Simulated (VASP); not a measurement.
OSZICAR of a VASP run on C$_{31}$GeSi$_{31}$:

**OSZICAR**
```
...
RMM:   4    -0.463557123249E+03   -0.18059E-03   -0.11423E-01   322   0.741E-01    0.424E-01
RMM:   5    -0.463558437442E+03   -0.13142E-02   -0.20594E-02   329   0.329E-01    0.145E-01
RMM:   6    -0.463558811554E+03   -0.37411E-03   -0.42296E-03   332   0.148E-01    0.510E-02
RMM:   7    -0.463558872053E+03   -0.60498E-04   -0.85916E-04   337   0.680E-02    0.224E-02
RMM:   8    -0.463558881186E+03   -0.91331E-05   -0.15194E-04   322   0.303E-02    0.101E-02
RMM:   9    -0.463558883480E+03   -0.22940E-05   -0.45623E-05   235   0.158E-02
   2 F= -.46355888E+03 E0= -.46353284E+03  d E =-.497601E+00
       N       E                     dE             d eps       ncg     rms          rms(c)
DAV:   1    -0.463695914275E+03   -0.13703E+00   -0.13306E+01   352   0.952E+00    0.101E+00
RMM:   2    -0.463706125631E+03   -0.10211E-01   -0.32294E-01   316   0.140E+00    0.503E-01
RMM:   3    -0.463702853222E+03    0.32724E-02   -0.58232E-02   318   0.547E-01    0.239E-01
RMM:   4    -0.463703043495E+03   -0.19027E-03   -0.12354E-02   324   0.238E-01    0.102E-01
RMM:   5    -0.463703140575E+03   -0.97080E-04   -0.19929E-03   326   0.103E-01    0.363E-02
RMM:   6    -0.463703182546E+03   -0.41971E-04   -0.46953E-04   336   0.470E-02    0.158E-02
RMM:   7    -0.463703187092E+03   -0.45468E-05   -0.79495E-05   303   0.210E-02
   3 F= -.46370319E+03 E0= -.46367688E+03  d E =-.641904E+00
       N       E                     dE             d eps       ncg     rms          rms(c)
DAV:   1    -0.463812683350E+03   -0.10950E+00   -0.11818E+01   328   0.908E+00    0.919E-01
RMM:   2    -0.463823323947E+03   -0.10641E-01   -0.26182E-01   316   0.127E+00    0.446E-01
RMM:   3    -0.463821049453E+03    0.22745E-02   -0.43295E-02   318   0.493E-01    0.217E-01
RMM:   4    -0.463821240875E+03   -0.19142E-03   -0.10493E-02   322   0.216E-01    0.916E-02
RMM:   5    -0.463821357096E+03   -0.11622E-03   -0.16975E-03   335   0.908E-02    0.454E-02
RMM:   6    -0.463821384930E+03   -0.27834E-04   -0.33343E-04   323   0.413E-02    0.131E-02
RMM:   7    -0.463821388427E+03   -0.34970E-05   -0.67903E-05   280   0.184E-02
   4 F= -.46382139E+03 E0= -.46379659E+03  d E =-.118201E+00
       N       E                     dE             d eps       ncg     rms          rms(c)
DAV:   1    -0.463822574565E+03   -0.11896E-02   -0.16263E-01   360   0.106E+00    0.107E-01
RMM:   2    -0.463822739485E+03   -0.16492E-03   -0.37427E-03   316   0.151E-01    0.528E-02
RMM:   3    -0.463822716544E+03    0.22941E-04   -0.64960E-04   322   0.587E-02    0.270E-02
RMM:   4    -0.463822717928E+03   -0.13839E-05   -0.14714E-04   321   0.260E-02    0.107E-02
RMM:   5    -0.463822719896E+03   -0.19683E-05   -0.24443E-05   203   0.111E-02
   5 F= -.46382272E+03 E0= -.46379816E+03  d E =-.119533E+00
       N       E                     dE             d eps       ncg     rms          rms(c)
DAV:   1    -0.463867489166E+03   -0.44771E-01   -0.42495E+00   328   0.546E+00    0.612E-01
RMM:   2    -0.463870573200E+03   -0.30840E-02   -0.10867E-01   316   0.821E-01    0.274E-01
RMM:   3    -0.463870489822E+03    0.83378E-04   -0.18820E-02   321   0.326E-01    0.158E-01
RMM:   4    -0.463870558422E+03   -0.68600E-04   -0.40185E-03   327   0.138E-01    0.686E-02
RMM:   5    -0.463870610903E+03   -0.52481E-04   -0.66682E-04   334   0.590E-02    0.317E-02
RMM:   6    -0.463870623612E+03   -0.12709E-04   -0.12973E-04   322   0.272E-02    0.805E-03
RMM:   7    -0.463870625231E+03   -0.16190E-05   -0.25600E-05   209   0.122E-02
   6 F= -.46387063E+03 E0= -.46384967E+03  d E =-.479053E-01
       N       E                     dE             d eps       ncg     rms          rms(c)
DAV:   1    -0.463871320487E+03   -0.69687E-03   -0.87095E-02   360   0.781E-01    0.878E-02
RMM:   2    -0.463871398459E+03   -0.77972E-04   -0.23077E-03   316   0.119E-01    0.394E-02
RMM:   3    -0.463871400081E+03   -0.16223E-05   -0.40767E-04   321   0.473E-02    0.236E-02
RMM:   4    -0.463871402833E+03   -0.27520E-05   -0.95172E-05   324   0.203E-02
   7 F= -.46387140E+03 E0= -.46385105E+03  d E =-.486829E-01
       N       E                     dE             d eps       ncg     rms          rms(c)
DAV:   1    -0.463889317408E+03   -0.17917E-01   -0.22813E+00   328   0.403E+00    0.457E-01
RMM:   2    -0.463890089978E+03   -0.77257E-03   -0.55023E-02   316   0.588E-01    0.197E-01
RMM:   3    -0.463889906329E+03    0.18365E-03   -0.91908E-03   321   0.229E-01    0.112E-01
RMM:   4    -0.463889907351E+03   -0.10221E-05   -0.21200E-03   321   0.100E-01    0.447E-02
RMM:   5    -0.463889943534E+03   -0.36183E-04   -0.38286E-04   338   0.430E-02    0.239E-02
RMM:   6    -0.463889950644E+03   -0.71093E-05   -0.76030E-05   309   0.202E-02
   8 F= -.46388995E+03 E0= -.46387552E+03  d E =-.185478E-01
       N       E                     dE             d eps       ncg     rms          rms(c)
DAV:   1    -0.463890092432E+03   -0.14890E-03   -0.20090E-02   368   0.377E-01    0.420E-02
RMM:   2    -0.463890105390E+03   -0.12958E-04   -0.48170E-04   316   0.550E-02    0.185E-02
RMM:   3    -0.463890105744E+03   -0.35369E-06   -0.84733E-05   320   0.218E-02    0.111E-02
RMM:   4    -0.463890106297E+03   -0.55388E-06   -0.18824E-05   192   0.965E-03
   9 F= -.46389011E+03 E0= -.46387626E+03  d E =-.187035E-01
       N       E                     dE             d eps       ncg     rms          rms(c)
DAV:   1    -0.463898578102E+03   -0.84724E-02   -0.94095E-01   328   0.257E+00    0.325E-01
RMM:   2    -0.463898467201E+03    0.11090E-03   -0.26952E-02   316   0.414E-01    0.135E-01
RMM:   3    -0.463898338378E+03    0.12882E-03   -0.39485E-03   319   0.156E-01    0.755E-02
RMM:   4    -0.463898329085E+03    0.92931E-05   -0.11195E-03   320   0.692E-02    0.255E-02
RMM:   5    -0.463898341398E+03   -0.12313E-04   -0.17991E-04   332   0.296E-02    0.158E-02
RMM:   6    -0.463898345234E+03   -0.38360E-05   -0.40560E-05   227   0.141E-02
  10 F= -.46389835E+03 E0= -.46389011E+03  d E =-.823894E-02
       N       E                     dE             d eps       ncg     rms          rms(c)
DAV:   1    -0.463898685875E+03   -0.34448E-03   -0.53560E-02   360   0.614E-01    0.736E-02
RMM:   2    -0.463898705048E+03   -0.19173E-04   -0.14637E-03   316   0.970E-02    0.316E-02
RMM:   3    -0.463898701607E+03    0.34409E-05   -0.22255E-04   320   0.368E-02    0.180E-02
RMM:   4    -0.463898701858E+03   -0.25106E-06   -0.61403E-05   289   0.163E-02
  11 F= -.46389870E+03 E0= -.46389170E+03  d E =-.859556E-02
       N       E                     dE             d eps       ncg     rms          rms(c)
DAV:   1    -0.463904982526E+03   -0.62809E-02   -0.71918E-01   328   0.219E+00    0.295E-01
RMM:   2    -0.463905213862E+03   -0.23134E-03   -0.24224E-02   316   0.392E-01    0.131E-01
RMM:   3    -0.463905064619E+03    0.14924E-03   -0.32492E-03   318   0.145E-01    0.682E-02
RMM:   4    -0.463905070114E+03   -0.54957E-05   -0.94108E-04   318   0.641E-02    0.229E-02
RMM:   5    -0.463905081620E+03   -0.11505E-04   -0.15132E-04   330   0.273E-02    0.139E-02
RMM:   6    -0.463905085489E+03   -0.38688E-05   -0.35365E-05   221   0.132E-02
  12 F= -.46390509E+03 E0= -.46390208E+03  d E =-.638363E-02
       N       E                     dE             d eps       ncg     rms          rms(c)
DAV:   1    -0.463905338438E+03   -0.25682E-03   -0.37867E-02   360   0.508E-01    0.622E-02
RMM:   2    -0.463905387105E+03   -0.48666E-04   -0.12169E-03   316   0.888E-02    0.293E-02
RMM:   3    -0.463905383102E+03    0.40028E-05   -0.16712E-04   318   0.329E-02    0.156E-02
RMM:   4    -0.463905383900E+03   -0.79784E-06   -0.51262E-05   269   0.149E-02
  13 F= -.46390538E+03 E0= -.46390313E+03  d E =-.668204E-02
       N       E                     dE             d eps       ncg     rms          rms(c)
DAV:   1    -0.463908045659E+03   -0.26626E-02   -0.41543E-01   328   0.164E+00    0.230E-01
RMM:   2    -0.463908992864E+03   -0.94720E-03   -0.18555E-02   316   0.344E-01    0.112E-01
RMM:   3    -0.463908912083E+03    0.80781E-04   -0.21488E-03   318   0.122E-01    0.618E-02
RMM:   4    -0.463908897435E+03    0.14648E-04   -0.70107E-04   317   0.557E-02    0.190E-02
RMM:   5    -0.463908901174E+03   -0.37387E-05   -0.10025E-04   321   0.234E-02    0.122E-02
RMM:   6    -0.463908903754E+03   -0.25795E-05   -0.31495E-05   217   0.118E-02
  14 F= -.46390890E+03 E0= -.46390687E+03  d E =-.351985E-02
       N       E                     dE             d eps       ncg     rms          rms(c)
DAV:   1    -0.463908913252E+03   -0.12078E-04   -0.14846E-03   360   0.997E-02    0.142E-02
RMM:   2    -0.463908917630E+03   -0.43783E-05   -0.79331E-05   306   0.221E-02    0.694E-03
RMM:   3    -0.463908917248E+03    0.38266E-06   -0.77864E-06   184   0.757E-03    0.431E-03
RMM:   4    -0.463908916971E+03    0.27660E-06   -0.25357E-06   182   0.327E-03
  15 F= -.46390892E+03 E0= -.46390686E+03  d E =-.353307E-02
       N       E                     dE             d eps       ncg     rms          rms(c)
DAV:   1    -0.463909619781E+03   -0.70253E-03   -0.11383E-01   328   0.896E-01    0.101E-01
RMM:   2    -0.463909763998E+03   -0.14422E-03   -0.32889E-03   316   0.145E-01    0.481E-02
RMM:   3    -0.463909741125E+03    0.22872E-04   -0.49790E-04   318   0.543E-02    0.244E-02
RMM:   4    -0.463909740435E+03    0.69087E-06   -0.12771E-04   321   0.239E-02    0.870E-03
RMM:   5    -0.463909741515E+03   -0.10801E-05   -0.18026E-05   195   0.101E-02
  16 F= -.46390974E+03 E0= -.46390667E+03  d E =-.824544E-03
```

### Question
Which electronic solver shows in the log?

### Answer
Two show: each ionic step opens with blocked Davidson (DAV) and goes on with RMM-DIIS (RMM), the pattern of ALGO = Fast. The INCAR had ALGO = Fast.

### Question
Can the final energy be trusted as converged?

### Answer
The calculation finished and met its thresholds. It stopped with EDIFF = 1E-5, NELM = 100, NSW = 70 and EDIFFG = -0.03 after 16 ionic steps (PBE GGA, plane waves, VASP's PBE PAW potentials (set 64)).  The supercell is sampled at Γ alone, which is coarse: total energies, pressure and levels can be off, energies of defects by several tenths of an eV.

The cell is a supercell with a defect, built from SiC (zinc blende): Ge_Si-vac_C. The run is not spin-polarised, so no state with unpaired spins was tried.
